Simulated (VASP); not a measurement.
Runs of VASP 6.6.1 on Ni5C2. The cell holds a slab with vacuum, 7 atoms: a = 2.492 Å, b = 2.492 Å, c = 23.256 Å, α = 90.00°, β = 90.00°, γ = 120.00°. The cell was built by a generator and needn't be a form met in nature.

| level | potentials or basis | gap on the mesh (eV) | moment (μB) | largest force (eV/Å) |
| --- | --- | --- | --- | --- |
| PBE+D4 | VASP PAW PBE potentials, release 64 (Ni, C) | none | 3.24 | (b) |
| LDA | VASP PAW LDA potentials, release 64 (Ni, C) | none | (a) | 0.74 |
| PBE | VASP PAW PBE potentials, release 64 (Ni, C) | none | 3.24 | 0.18 |
| PBE+TS | VASP PAW PBE potentials, release 64 (Ni, C) | none | 3.24 | 0.45 |
| PBE+D3(BJ) | VASP PAW PBE potentials, release 64 (Ni, C) | none | 3.24 | 0.25 |

Alike in all rows: task single point; spin collinear, ferromagnetic start; cell as given; k mesh 12 × 12 × 1; cutoff (eV) 520; smearing fermi-dirac 0.05 eV.

Task: Fill in the values left out.

Result: (a) 2.75; (b) 0.44.

Caveats: atom-pairwise D2, TS and ULG terms overbind metals (some runs).

A gap of «none» marks a metal or a gap under the smearing width.

Time and hardware: 5 timed runs behind this (inputs of 7 atoms) needed 20 to 21 min of wall time each (median 20 min), on one MPI rank of AMD EPYC 7R43 (Zen 3). For example: PBE single point, 20 min; LDA single point, 21 min. The times give a sense of scale, and aren't a controlled comparison. The hosts were shared with other jobs.
